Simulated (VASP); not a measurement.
Input:

```
CELL_PARAMETERS angstrom
      0.00000     3.32689     3.32689
      3.32689     0.00000     3.32689
      3.32689     3.32689     0.00000
ATOMIC_POSITIONS crystal
  Sn 0.00000 0.00000 0.00000
  Sn 0.25000 0.25000 0.25000
```

Method: PBE GGA, VASP's PBE PAW potentials (set 64) (plane waves; VASP). Run without spin–orbit coupling, with 520 eV cut-off, Gaussian smearing of 0.050 eV, potentials Sn_d.

### Question
Give the energies of bands 12 to 17 at the high-symmetry points, in eV from the Fermi level.

### Answer

```csv
band,Γ,X,U,L,W
12,-1.14,-7.27,-6.81,-6.03,-7.22
13,0.09,-2.22,-3.04,-1.00,-2.73
14,0.09,-2.22,-1.90,-1.00,-2.73
15,0.09,0.90,1.14,-0.14,3.21
16,2.15,0.90,3.25,3.20,3.21
17,2.15,7.26,5.45,3.20,4.01
```

It has no gap at this level: it comes out as a metal or semimetal. Spin–orbit coupling, left out here, would split the threefold level at Γ (bands 13 to 15).

The compound is Sn in the diamond structure, grey tin, stable below 13 °C. It was relaxed first, which changed the volume by +8 %.
